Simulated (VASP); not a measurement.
OSZICAR of a VASP run on FeNi3:

**OSZICAR**
```
       N       E                     dE             d eps       ncg     rms          rms(c)
DAV:   1    -0.714467021030E+02   -0.71447E+02   -0.15431E-01  8364   0.447E+00    0.266E+00
DAV:   2    -0.102934686794E+03   -0.31488E+02   -0.38592E+01  7096   0.112E+02    0.769E+01
DAV:   3    -0.720216053553E+02    0.30913E+02   -0.53995E+01  7524   0.531E+01    0.103E+01
DAV:   4    -0.713649787045E+02    0.65663E+00   -0.21018E+00  7296   0.231E+01    0.193E+00
DAV:   5    -0.714393737161E+02   -0.74395E-01   -0.38020E-01  6396   0.867E+00    0.357E+00
DAV:   6    -0.713965583768E+02    0.42815E-01   -0.13421E-01  4992   0.641E+00    0.994E-01
DAV:   7    -0.713947839797E+02    0.17744E-02   -0.32278E-02  5920   0.255E+00    0.845E-01
DAV:   8    -0.713934819406E+02    0.13020E-02   -0.10134E-02  4984   0.157E+00    0.607E-01
DAV:   9    -0.713938087670E+02   -0.32683E-03   -0.29697E-03  5008   0.893E-01    0.512E-01
DAV:  10    -0.713950477265E+02   -0.12390E-02   -0.15631E-03  5484   0.533E-01    0.351E-01
DAV:  11    -0.713976314912E+02   -0.25838E-02   -0.11214E-03  5756   0.505E-01    0.392E-01
DAV:  12    -0.713986670425E+02   -0.10356E-02   -0.66067E-04  5212   0.448E-01    0.345E-01
DAV:  13    -0.714011005648E+02   -0.24335E-02   -0.91278E-04  5024   0.358E-01    0.244E-01
DAV:  14    -0.714018035648E+02   -0.70300E-03   -0.90446E-04  5440   0.613E-01    0.197E-01
DAV:  15    -0.714022266343E+02   -0.42307E-03   -0.50606E-04  5964   0.394E-01    0.136E-01
DAV:  16    -0.714023024486E+02   -0.75814E-04   -0.20172E-04  4852   0.190E-01    0.820E-02
DAV:  17    -0.714023804336E+02   -0.77985E-04   -0.56098E-05  5400   0.109E-01    0.627E-02
DAV:  18    -0.714023418601E+02    0.38573E-04   -0.23873E-05  5220   0.667E-02    0.472E-02
DAV:  19    -0.714022179416E+02    0.12392E-03   -0.12043E-05  4516   0.186E-02    0.435E-02
DAV:  20    -0.714020944466E+02    0.12350E-03   -0.46041E-06  3696   0.226E-02    0.359E-02
DAV:  21    -0.714019763967E+02    0.11805E-03   -0.33216E-06  3400   0.230E-02    0.243E-02
DAV:  22    -0.714019133670E+02    0.63030E-04   -0.30435E-06  3300   0.275E-02    0.148E-02
DAV:  23    -0.714021459092E+02   -0.23254E-03   -0.83830E-06  4296   0.228E-02    0.166E-02
DAV:  24    -0.714022895821E+02   -0.14367E-03   -0.43599E-06  3764   0.145E-02    0.121E-02
DAV:  25    -0.714024409016E+02   -0.15132E-03   -0.54000E-06  3680   0.136E-02    0.980E-03
DAV:  26    -0.714024957020E+02   -0.54800E-04   -0.19103E-06  3360   0.757E-03    0.798E-03
DAV:  27    -0.714025093943E+02   -0.13692E-04   -0.12061E-06  3032   0.702E-03    0.448E-03
DAV:  28    -0.714025172387E+02   -0.78443E-05   -0.69409E-07  2952   0.744E-03    0.157E-03
DAV:  29    -0.714025248384E+02   -0.75998E-05   -0.29523E-07  2760   0.417E-03    0.167E-03
DAV:  30    -0.714025253586E+02   -0.52021E-06   -0.67490E-08  2632   0.212E-03
   1 F= -.71402525E+02 E0= -.71401542E+02  d E =-.294868E-02  mag=    14.4291
```

### Question
Which electronic solver shows in the log?

### Answer
It is blocked Davidson (ALGO = Normal, or the opening steps of other solvers). The INCAR had ALGO = Normal.

### Question
How was spin treated?

### Answer
Collinear spin (ISPIN = 2): the summary line carries one mag value, 14.43 μB in the cell.

### Question
Can the final energy be trusted as converged?

### Answer
The run converged. It stopped with EDIFF = 1E-6, NELM = 100 (PBE GGA, plane waves, VASP's PBE PAW potentials (set 64)).

The cell is a thin slab with vacuum, built from Ni3Fe (L1_2): (100) face.
